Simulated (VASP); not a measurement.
Computed with AM05 GGA, VASP's PBE PAW potentials (set 64) (plane waves; VASP).

A VASP calculation is set up with these files.

### POSCAR
```
ZnF2
1
    4.6455740894     0.0000000000     0.0000000000
    0.0000000000     4.6455740894     0.0000000000
    0.0000000000     0.0000000000     3.0815371064
Zn F
2 4
Direct
  1.0000000000   1.0000000000   0.0000000000
  0.5000000000   0.5000000000   0.5000000000
  0.3039817094   0.3039817094   0.0000000000
  0.8039817094   0.1960182906   0.5000000000
  0.1960182906   0.8039817094   0.5000000000
  0.6960182906   0.6960182906   1.0000000000
```

**INCAR**
```
! general
SYSTEM  = ZnF2
PREC    = Accurate
ENCUT   = 520
LREAL   = .FALSE.   ! projection in real space or not
LASPH   = .TRUE.

! electronic loop
EDIFF   = 1E-7
NELM    = 100
ALGO    = Normal   ! blocked Davidson
LMAXMIX = 4

! smearing
ISMEAR  = 0   ! Gaussian
SIGMA   = 0.05

! functional
GGA     = AM

! ions
IBRION  = 2
NSW     = 30   ! most ionic steps
ISIF    = 4
EDIFFG  = -0.01   ! ionic stop

! output
LWAVE   = .FALSE.
LCHARG  = .FALSE.
```

File KPOINTS:
```
Regular mesh
0
Gamma
5 5 7
0 0 0
```

POTCAR, in this order: Zn F (PBE.64 set). Program: vasp_std.

What VASP printed:

**OUTCAR**
```
 ion  position               nearest neighbor table
   1  0.000  0.000  0.000-   3 2.00   6 2.00   5 2.01   4 2.01   4 2.01   5 2.01
   2  0.500  0.500  0.500-   4 2.00   5 2.00   3 2.01   6 2.01   3 2.01   6 2.01
   3  0.304  0.304  0.000-   1 2.00   2 2.01   2 2.01
   4  0.804  0.196  0.500-   2 2.00   1 2.01   1 2.01
   5  0.196  0.804  0.500-   2 2.00   1 2.01   1 2.01
   6  0.696  0.696  0.000-   1 2.00   2 2.01   2 2.01
  LATTYP: Found a simple tetragonal cell.
 ALAT       =     4.6455740894
 C/A-ratio  =     0.6633275128
 Subroutine PRICEL returns:
 Original cell was already a primitive cell.
 Subroutine GETGRP returns: Found 16 space group operations
The static configuration has the point symmetry D_2h.
 The point group associated with its full space group is D_4h.
The dynamic configuration has the point symmetry D_2h.
 Subroutine INISYM returns: Found 16 space group operations
 Subroutine IBZKPT returns following result:
 Found     24 irreducible k-points:

 Following reciprocal coordinates:
            Coordinates               Weight
  0.000000  0.000000  0.000000      1.000000
  0.200000  0.000000  0.000000      4.000000
  0.400000  0.000000  0.000000      4.000000
...
```

**OSZICAR**
```
       N       E                     dE             d eps       ncg     rms          rms(c)
DAV:   1     0.605566208744E+03    0.60557E+03   -0.27751E+04  1496   0.233E+03
DAV:   2     0.396929255135E+02   -0.56587E+03   -0.54327E+03  1681   0.544E+02
DAV:   3    -0.243778081726E+02   -0.64071E+02   -0.63688E+02  1712   0.194E+02
DAV:   4    -0.257366875762E+02   -0.13589E+01   -0.13577E+01  1740   0.305E+01
DAV:   5    -0.257489259491E+02   -0.12238E-01   -0.12237E-01  1719   0.284E+00    0.154E+01
DAV:   6    -0.235366921671E+02    0.22122E+01   -0.63634E+00  2445   0.437E+01    0.996E+00
DAV:   7    -0.236251487621E+02   -0.88457E-01   -0.18905E+00  1509   0.996E+00    0.576E+00
DAV:   8    -0.236458127433E+02   -0.20664E-01   -0.59585E-01  2316   0.176E+01    0.164E+00
DAV:   9    -0.235978944331E+02    0.47918E-01   -0.15845E-01  2538   0.130E+01    0.298E-01
DAV:  10    -0.236009337468E+02   -0.30393E-02   -0.56695E-02  2265   0.363E+00    0.229E-01
DAV:  11    -0.236006272384E+02    0.30651E-03   -0.67527E-03  2237   0.149E+00    0.887E-02
DAV:  12    -0.236007785017E+02   -0.15126E-03   -0.19128E-03  1589   0.335E-01    0.515E-02
DAV:  13    -0.236007215947E+02    0.56907E-04   -0.18159E-04  2050   0.205E-01    0.987E-03
DAV:  14    -0.236007223023E+02   -0.70751E-06   -0.17010E-05  2295   0.813E-02    0.594E-03
DAV:  15    -0.236007224020E+02   -0.99706E-07   -0.49188E-06  1928   0.506E-02    0.480E-03
DAV:  16    -0.236007220938E+02    0.30819E-06   -0.28903E-06  1747   0.131E-02    0.781E-04
DAV:  17    -0.236007220986E+02   -0.48476E-08   -0.40523E-08  1010   0.467E-03
   1 F= -.23600722E+02 E0= -.23600722E+02  d E =-.236007E+02
       N       E                     dE             d eps       ncg     rms          rms(c)
DAV:   1    -0.236059077047E+02   -0.51856E-02   -0.11789E+00  1488   0.834E+00    0.627E-01
DAV:   2    -0.236063695208E+02   -0.46182E-03   -0.47646E-02  1782   0.194E+00    0.360E-01
DAV:   3    -0.236042562914E+02    0.21132E-02   -0.14165E-03  2321   0.539E-01    0.994E-02
DAV:   4    -0.236041585507E+02    0.97741E-04   -0.66434E-04  1956   0.236E-01    0.224E-02
DAV:   5    -0.236041634197E+02   -0.48690E-05   -0.86448E-05  1621   0.841E-02    0.752E-03
DAV:   6    -0.236041625359E+02    0.88381E-06   -0.48375E-06  1712   0.203E-02    0.344E-03
DAV:   7    -0.236041627151E+02   -0.17923E-06   -0.57191E-07  1655   0.703E-03    0.111E-03
DAV:   8    -0.236041627568E+02   -0.41629E-07   -0.95411E-08  1122   0.249E-03
   2 F= -.23604163E+02 E0= -.23604163E+02  d E =-.344066E-02
       N       E                     dE             d eps       ncg     rms          rms(c)
DAV:   1    -0.236067139346E+02   -0.25512E-02   -0.10684E+00  1488   0.794E+00    0.596E-01
DAV:   2    -0.236071452910E+02   -0.43136E-03   -0.43147E-02  1782   0.185E+00    0.342E-01
DAV:   3    -0.236052374746E+02    0.19078E-02   -0.12896E-03  2298   0.512E-01    0.945E-02
DAV:   4    -0.236051491156E+02    0.88359E-04   -0.59962E-04  1995   0.224E-01    0.214E-02
DAV:   5    -0.236051537232E+02   -0.46075E-05   -0.78965E-05  1600   0.820E-02    0.749E-03
DAV:   6    -0.236051526233E+02    0.10999E-05   -0.57961E-06  1705   0.244E-02    0.339E-03
DAV:   7    -0.236051527636E+02   -0.14035E-06   -0.44179E-07  1669   0.780E-03    0.122E-03
DAV:   8    -0.236051528071E+02   -0.43458E-07   -0.80755E-08  1122   0.323E-03
   3 F= -.23605153E+02 E0= -.23605153E+02  d E =-.443071E-02
       N       E                     dE             d eps       ncg     rms          rms(c)
DAV:   1    -0.236051594314E+02   -0.66678E-05   -0.25767E-03  1488   0.390E-01    0.291E-02
DAV:   2    -0.236051606514E+02   -0.12200E-05   -0.10427E-04  1782   0.914E-02    0.166E-02
DAV:   3    -0.236051561786E+02    0.44728E-05   -0.30786E-06  2265   0.255E-02    0.473E-03
DAV:   4    -0.236051559531E+02    0.22553E-06   -0.13990E-06  2002   0.112E-02    0.104E-03
DAV:   5    -0.236051559617E+02   -0.86247E-08   -0.16758E-07  1095   0.468E-03
   4 F= -.23605156E+02 E0= -.23605156E+02  d E =-.443386E-02
       N       E                     dE             d eps       ncg     rms          rms(c)
DAV:   1    -0.236054168878E+02   -0.26093E-03   -0.28424E-02  1488   0.131E+00    0.113E-01
DAV:   2    -0.236053358842E+02    0.81004E-04   -0.74363E-04  1755   0.283E-01    0.672E-02
DAV:   3    -0.236052607376E+02    0.75147E-04   -0.47345E-05  2203   0.978E-02    0.104E-02
DAV:   4    -0.236052602702E+02    0.46730E-06   -0.11587E-05  1572   0.282E-02    0.357E-03
DAV:   5    -0.236052603496E+02   -0.79341E-07   -0.49733E-07  1665   0.151E-02
   5 F= -.23605260E+02 E0= -.23605260E+02  d E =-.104388E-03
       N       E                     dE             d eps       ncg     rms          rms(c)
DAV:   1    -0.236058030359E+02   -0.54277E-03   -0.83003E-02  1488   0.224E+00    0.194E-01
DAV:   2    -0.236055659664E+02    0.23707E-03   -0.21707E-03  1748   0.482E-01    0.115E-01
DAV:   3    -0.236053465973E+02    0.21937E-03   -0.13865E-04  2210   0.167E-01    0.178E-02
DAV:   4    -0.236053452033E+02    0.13940E-05   -0.33907E-05  1565   0.485E-02    0.612E-03
DAV:   5    -0.236053454403E+02   -0.23702E-06   -0.14732E-06  1758   0.250E-02    0.230E-03
DAV:   6    -0.236053454912E+02   -0.50881E-07   -0.32675E-07  1484   0.902E-03
   6 F= -.23605345E+02 E0= -.23605345E+02  d E =-.189529E-03
```

File OUTCAR:
```
------------------------ aborting loop because EDIFF is reached ----------------------------------------
  FORCE on cell =-STRESS in cart. coord.  units (eV):
  Direction    XX          YY          ZZ          XY          YZ          ZX
  --------------------------------------------------------------------------------------
  Total        3.1465025      3.1465025      3.1587220     -0.0000000      0.0000000      0.0000000
  in kB       75.8040624     75.8040624     76.0984488     -0.0000000      0.0000000      0.0000000
  external PRESSURE =      75.9021912 kB  Pullay stress =       0.0000000 kB
  volume of cell :       66.50
      direct lattice vectors                 reciprocal lattice vectors
     4.625212318  0.000000000  0.000000000     0.216206291  0.000000000  0.000000000
    -0.000000000  4.625212318  0.000000000    -0.000000000  0.216206291  0.000000000
     0.000000000  0.000000000  3.108728796     0.000000000  0.000000000  0.321674892
 POSITION                                       TOTAL-FORCE (eV/Angst)
 -----------------------------------------------------------------------------------
      0.00000      0.00000      0.00000        -0.000000      0.000000      0.000000
      2.31261      2.31261      1.55436        -0.000000      0.000000      0.000000
      1.40055      1.40055      3.10873         0.001579      0.001579     -0.000000
      3.71315      0.91206      1.55436         0.001579     -0.001579      0.000000
      0.91206      3.71315      1.55436        -0.001579      0.001579     -0.000000
      3.22467      3.22467      0.00000        -0.001579     -0.001579      0.000000
 -----------------------------------------------------------------------------------
    total drift:                                0.000000     -0.000000     -0.000000
  FREE ENERGIE OF THE ION-ELECTRON SYSTEM (eV)
  ---------------------------------------------------
  free  energy   TOTEN  =       -23.6053454912 eV

  energy  without entropy=      -23.6053454912  energy(sigma->0) =      -23.60534549

 reached required accuracy - stopping structural energy minimisation
```
(Selected blocks of OUTCAR.)

### CONTCAR
```
ZnF2
   1.00000000000000
     4.6252123177993738    0.0000000000000000    0.0000000000000000
    -0.0000000000000000    4.6252123177993738    0.0000000000000000
     0.0000000000000000    0.0000000000000000    3.1087287958399905
  Zn              F
     2     4
Direct
     0.0000000000000000    0.0000000000000000    0.0000000000000000
     0.5000000000000000    0.5000000000000000    0.5000000000000000
     0.3028067468960500    0.3028067468960500    1.0000000000000000
     0.8028067468960500    0.1971932531039500    0.5000000000000000
     0.1971932531039500    0.8028067468960500    0.5000000000000000
     0.6971932531039500    0.6971932531039500    0.0000000000000000
```

The compound is ZnF2 in the rutile structure. This cell is one point of a volume scan, at 0.94 of the reference volume. Symmetry was kept, so distortions that lower it aren't found.
